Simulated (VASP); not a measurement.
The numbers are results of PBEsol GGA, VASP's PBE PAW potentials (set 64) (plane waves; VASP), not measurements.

A VASP calculation is set up with these files.

POSCAR:
```
SnS2
24.1457190
  0.1511451559   0.0000000000   0.0000000000
 -0.0755725780   0.1308955252   0.0000000000
  0.0000000000   0.0000000000   0.4999999915
Sn S
2 4
Cartesian
 -0.0000000756   0.0872637271   0.3125096685
  0.0755726535   0.0436317981   0.0625096728
  0.0755726535   0.0436317981   0.3735845162
 -0.0000000756   0.0872637271   0.1235845204
  0.0000000000   0.0000000000   0.0014058036
  0.0000000000   0.0000000000   0.2514057993
```

File KPOINTS:
```
Automatic mesh
0
Gamma
8 8 3
0 0 0
```

### INCAR
```
LWAVE  =  .FALSE.
LCHARG  =  .FALSE.
LREAL  =  .FALSE.
ENCUT  =  400
ISMEAR  =  0   # Gaussian
GGA  =  PS   # PBEsol
NSW  =  1
NELM  =  100   # most electronic steps
SYSTEM  =  SnS2
IBRION  =  8   # DFPT with symmetry
ALGO  =  Normal   # blocked Davidson
LMAXMIX  =  4
LASPH  =  .TRUE.
LEPSILON  =  .TRUE.
EDIFF  =  1E-8
SIGMA  =  0.01   # width (eV)
PREC  =  Accurate
```

POTCAR, in this order: Sn_d S (PBE.64 set). Program: vasp_std.

What VASP printed:

**OUTCAR**
```


 HEAD OF MICROSCOPIC STATIC DIELECTRIC TENSOR (INDEPENDENT PARTICLE, excluding Hartree and local field effects)
 ------------------------------------------------------
           9.136890     0.000000     0.000000
           0.000000     9.136887     0.000000
          -0.000000     0.000000     8.096892
 ------------------------------------------------------

 MACROSCOPIC STATIC DIELECTRIC TENSOR (including local field effects in DFT)
 ------------------------------------------------------
           8.467905     0.000000    -0.000000
           0.000000     8.467902     0.000000
          -0.000000    -0.000000     5.619590
 ------------------------------------------------------

 PIEZOELECTRIC TENSOR (including local field effects)  for field in x, y, z        (e  Angst)
          XX          YY          ZZ          XY          YZ          ZX
  --------------------------------------------------------------------------------
  x    -0.00000    -0.00000     0.00000     0.00000     0.00000    -0.17856
  y     0.00000     0.00000     0.00000     0.00000    -0.17855     0.00000
  z     0.05814     0.05814    -0.07802     0.00000     0.00000     0.00000

 PIEZOELECTRIC TENSOR (including local field effects)  for field in x, y, z        (C/m^2)
          XX          YY          ZZ          XY          YZ          ZX
  --------------------------------------------------------------------------------
  x    -0.00000    -0.00000     0.00000     0.00000     0.00000    -0.02054
  y     0.00000     0.00000     0.00000     0.00000    -0.02054     0.00000
  z     0.00669     0.00669    -0.00898     0.00000     0.00000     0.00000

 BORN EFFECTIVE CHARGES (including local field effects) (in |e|, cummulative output)
 ---------------------------------------------------------------------------------
 ion    1
    1     4.87796    -0.00000     0.00000
    2    -0.00000     4.87795    -0.00000
    3     0.00000     0.00000     1.68623
 ion    2
    1     4.87796     0.00000     0.00000
    2     0.00000     4.87795     0.00000
    3    -0.00000     0.00000     1.68623
 ion    3
    1    -2.44732    -0.00000     0.00000
    2     0.00000    -2.44732     0.00000
    3    -0.00000     0.00000    -0.83096
 ion    4
    1    -2.44732     0.00000     0.00000
    2     0.00000    -2.44732    -0.00000
    3     0.00000     0.00000    -0.83096
 ion    5
    1    -2.43063    -0.00000     0.00000
    2     0.00000    -2.43063     0.00000
    3     0.00000    -0.00000    -0.85527
 ion    6
    1    -2.43063     0.00000     0.00000
    2     0.00000    -2.43063     0.00000
    3     0.00000     0.00000    -0.85527

   1 f  =   10.567797 THz    66.399426 2PiTHz  352.503762 cm-1    43.704877 meV

   2 f  =   10.192313 THz    64.040190 2PiTHz  339.978961 cm-1    42.152000 meV

   3 f  =    9.116452 THz    57.280355 2PiTHz  304.092093 cm-1    37.702597 meV

   4 f  =    9.097537 THz    57.161510 2PiTHz  303.461163 cm-1    37.624372 meV

   5 f  =    6.213366 THz    39.039727 2PiTHz  207.255567 cm-1    25.696404 meV

   6 f  =    6.213365 THz    39.039722 2PiTHz  207.255536 cm-1    25.696400 meV

   7 f  =    6.085914 THz    38.238928 2PiTHz  203.004256 cm-1    25.169309 meV

   8 f  =    6.085914 THz    38.238923 2PiTHz  203.004226 cm-1    25.169305 meV

   9 f  =    5.902368 THz    37.085671 2PiTHz  196.881802 cm-1    24.410221 meV

  10 f  =    5.902367 THz    37.085666 2PiTHz  196.881773 cm-1    24.410218 meV

  11 f  =    5.739070 THz    36.059641 2PiTHz  191.434772 cm-1    23.734876 meV

  12 f  =    5.739069 THz    36.059636 2PiTHz  191.434744 cm-1    23.734873 meV

  13 f  =    0.925860 THz     5.817348 2PiTHz   30.883355 cm-1     3.829046 meV

  14 f  =    0.614438 THz     3.860631 2PiTHz   20.495461 cm-1     2.541112 meV

  15 f  =    0.614438 THz     3.860630 2PiTHz   20.495458 cm-1     2.541112 meV

  16 f/i=    0.003284 THz     0.020633 2PiTHz    0.109537 cm-1     0.013581 meV

  17 f/i=    0.003284 THz     0.020633 2PiTHz    0.109537 cm-1     0.013581 meV

  18 f/i=    0.006796 THz     0.042703 2PiTHz    0.226701 cm-1     0.028107 meV

 MACROSCOPIC STATIC DIELECTRIC TENSOR IONIC CONTRIBUTION
 ------------------------------------------------------
           9.814138    -0.000000     0.000000
          -0.000000     9.814136    -0.000000
           0.000000    -0.000000     0.417294
 ------------------------------------------------------

 ELASTIC MODULI CONTR FROM IONIC RELAXATION (kBar)
 Direction    XX          YY          ZZ          XY          YZ          ZX
 --------------------------------------------------------------------------------
 XX        -203.3406   -192.9640   -448.8316     -0.0000     -0.0000      0.0000
 YY        -192.9640   -203.3405   -448.8314      0.0000     -0.0000     -0.0000
 ZZ        -448.8316   -448.8314  -1016.7690      0.0000     -0.0000      0.0000
 XY          -0.0000      0.0000      0.0000     -5.1882     -0.0000      0.0000
 YZ          -0.0000      0.0000     -0.0000     -0.0000   -292.2535      0.0000
 ZX           0.0000     -0.0000      0.0000      0.0000      0.0000   -442.7211
 --------------------------------------------------------------------------------
...
```
(Selected blocks of OUTCAR.)

**OUTCAR**
```
 val. band max:        4.2464418014   @ k =   0.1250   0.1250   0.0000

 cond. band min:       5.4944605757   @ k =   0.5000   0.0000   0.0000


 Fermi energy:         4.3412465548

 k-point     1 :       0.0000    0.0000    0.0000
  band No.  band energies     occupation
      1     -16.5052      2.00000
      2     -16.5052      2.00000
      3     -16.5051      2.00000
      4     -16.5051      2.00000
      5     -16.4618      2.00000
      6     -16.4616      2.00000
      7     -16.4336      2.00000
      8     -16.4336      2.00000
      9     -16.4336      2.00000
     10     -16.4336      2.00000
     11      -9.4388      2.00000
     12      -9.3055      2.00000
     13      -7.7142      2.00000
     14      -7.4213      2.00000
     15      -1.2734      2.00000
     16      -0.3735      2.00000
     17       2.4738      2.00000
     18       3.6303      2.00000
     19       3.6303      2.00000
     20       3.7188      2.00000
     21       3.7188      2.00000
     22       4.0169      2.00000
     23       4.0169      2.00000
     24       4.1211      2.00000
     25       4.1211      2.00000
     26       4.1899      2.00000
     27       6.1981      0.00000
     28       7.3136      0.00000
     29       7.8642      0.00000
     30       7.9700      0.00000
     31       9.5317      0.00000

 k-point     2 :       0.1250    0.0000    0.0000
  band No.  band energies     occupation
      1     -16.5151      2.00000
      2     -16.5151      2.00000
      3     -16.4959      2.00000
      4     -16.4959      2.00000
      5     -16.4546      2.00000
      6     -16.4545      2.00000
      7     -16.4397      2.00000
      8     -16.4397      2.00000
      9     -16.4328      2.00000
     10     -16.4328      2.00000
     11      -9.2629      2.00000
     12      -9.1306      2.00000
     13      -7.5799      2.00000
     14      -7.2978      2.00000
     15      -1.2367      2.00000
     16      -0.5250      2.00000
     17       2.3363      2.00000
...
```

The dielectric response may not be converged in the k-mesh; for small gaps it tends to come out too large. Without a dispersion term in the relaxation, distances and binding between the weakly bound layers, chains or molecules are unreliable, and so is what depends on them. Unless said otherwise, spin-orbit coupling is left out, though it shifts the bands of the heavy elements here.

The structure comes from a computed database's SnS2 entry (P6_3mc); how it stands against other phases isn't given here. It was relaxed first.
